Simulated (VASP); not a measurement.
A 63-atom supercell of MgO (rock salt) holds N on the O site with a neighbouring Mg vacancy in charge state +1. It is relaxed twice at fixed cell, once without spin polarisation (moment 0) and once spin-polarised with the total moment held at 2 μB. Calculation: PBE GGA, VASP's PBE PAW potentials (set 64) (plane waves; VASP). Numerical set-up: PREC = Normal, LREAL = Auto, ISYM = 0, NELECT = 252.0, EDIFF = 1E-5, 400 eV cut-off, 1×1×1 Γ-centred mesh, Gaussian smearing of 0.050 eV, potentials Mg O N.

The cell is charged, with a uniform compensating background. The supercell is sampled at Γ alone, which is coarse: total energies, pressure and levels can be off, energies of defects by several tenths of an eV.

Which of these two states lies lower, and by how much?

The state with 2 μB lies lower, by 0.52 eV. An open-shell singlet, with opposite moments on different sites, was not tried and could lie well below the unpolarised state.

The cell is a supercell with a defect, built from MgO (rock salt).
